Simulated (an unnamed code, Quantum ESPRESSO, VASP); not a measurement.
GeRh (P1, 8 atoms in the cell) computed with different codes at matched settings

Self-consistent single point, at a second geometry (atoms moved at random). First geometry:

```yaml
crystal:
  lattice:
    - [5.68631, 0.00000, 0.00000]
    - [0.00000, 3.30181, 0.00000]
    - [0.00000, 0.00000, 6.47300]
  atoms:
    - { symbol: Ge, position: [0.80826, 0.75000, 0.43643] }
    - { symbol: Ge, position: [0.19174, 0.25000, 0.56357] }
    - { symbol: Ge, position: [0.69174, 0.25000, 0.93643] }
    - { symbol: Ge, position: [0.30826, 0.75000, 0.06357] }
    - { symbol: Rh, position: [0.99544, 0.75000, 0.79662] }
    - { symbol: Rh, position: [0.00456, 0.25000, 0.20338] }
    - { symbol: Rh, position: [0.50456, 0.25000, 0.29662] }
    - { symbol: Rh, position: [0.49544, 0.75000, 0.70338] }
```

Second geometry:
```
GeRh
1.0
    5.68631     0.00000     0.00000
    0.00000     3.30181     0.00000
    0.00000     0.00000     6.47300
Ge Rh
4 4
Cartesian
  4.59467   2.46938   2.81056
  1.11603   0.78871   3.66429
  3.99318   0.82432   6.08402
  1.76835   2.56139   0.37501
  5.59328   2.46489   5.10767
  0.05595   0.85278   1.31108
  2.84880   0.77605   1.97411
  2.77499   2.46973   4.56527
```

Shared settings, as the unnamed code writes them: kpoints.mp_grid.grid = 3 6 3; scf.occupations.method = gaussian; scf.occupations.width = 0.1 eV. Potentials and cutoffs stand in the table. The potentials differ in their valence: Quantum ESPRESSO's for Ge keeps the 3d electrons in the frozen core, VASP's treats them as valence, so differences between these rows aren't the programs' alone.

| code | model | ΔF from the first geometry (meV/atom) | pressure (GPa) | largest force (eV/Å) | cutoff |
|---|---|---|---|---|---|
| unnamed code | PBEsol, PAW files made with PBE | 17.1 | -3.50 | 0.894 | default |
| Quantum ESPRESSO | PBEsol, PSlibrary ultrasoft (PBE) pseudopotentials | 18.4 | -1.71 | 0.948 | 60 Ry |
| VASP | PBEsol, VASP's PBE PAW potentials (set 64) | 17.1 | -4.48 | 0.894 | 300 eV |

Size of the force on each atom (eV/Å): Sizes of forces hide their directions.

```json
[
 {"code": "unnamed code", "Ge1": "0.213", "Ge2": "0.412", "Ge3": "0.603", "Ge4": "0.678", "Rh5": "0.716", "Rh6": "0.226", "Rh7": "0.894", "Rh8": "0.375"},
 {"code": "Quantum ESPRESSO", "Ge1": "0.186", "Ge2": "0.490", "Ge3": "0.689", "Ge4": "0.719", "Rh5": "0.773", "Rh6": "0.193", "Rh7": "0.948", "Rh8": "0.404"},
 {"code": "VASP", "Ge1": "0.208", "Ge2": "0.416", "Ge3": "0.608", "Ge4": "0.678", "Rh5": "0.716", "Rh6": "0.227", "Rh7": "0.894", "Rh8": "0.378"}
]
```

On the unnamed code's run: spin polarisation is off.

The spread over the programs that give each value: ΔF from the first geometry within 1.3 meV/atom; pressure within 2.77 GPa; largest force within 0.054 eV/Å.

The unnamed code's pressure is given at a fixed set of plane waves, as the other plane-wave codes print theirs; with its correction for the finite basis it is -3.41 GPa. In the pressure, Quantum ESPRESSO (by 1.79) lies more than 1 GPa from the median of the plane-wave programs. In the force vectors, Quantum ESPRESSO (by 0.090) lies more than 0.08 eV/Å from the median of the plane-wave programs.

The shared mesh is coarse (it stands for a supercell whose shortest vector is 17 Å), so the values are not converged in it.

VASP's run is marked for a possible Pulay error in its stress at this cutoff; no cutoff test was made.

The starting cell comes from a database of computed structures (which also holds hypothetical and non-ambient phases and stackings), without a prior relaxation at this level. Its lattice was rescaled by a random factor within 2.5 % of one. For this run, on top of that: atoms moved at random.

Left out of this page: GPAW, CP2K, FLEUR and SIESTA (not drawn, or without a comparable value).

Keys are those of the unnamed code.
